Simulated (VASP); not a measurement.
Here is the system:

```
BiNa
1.0
    3.40520     0.00000     0.00000
    0.00000     3.40520     0.00000
    0.00000     0.00000     4.86714
Na Bi
1 1
Direct
  0.50000   0.50000   0.50000
  0.00000   0.00000   0.00000
```

All values below come from PBE GGA, VASP's PBE PAW potentials (set 64) (plane waves; VASP 6.6.1). Run with 400 eV cut-off, 10×10×7 Γ-centred mesh, Gaussian smearing of 0.10 eV, potentials Na_pv Bi_d.

Problem. Predict the energy per atom (σ→0).

Solution. 
```json
{
  "energy per atom (σ→0)": "-2.905 eV/atom"
}
```

Only differences to runs with the same potentials and settings are physical.

The structure comes from a computed database's NaBi entry (P4/mmm); how it stands against other phases isn't given here. The cell was not relaxed at this level. The run is one of a series of settings (ISMEAR = 0 against the base run), some of them coarse on purpose.
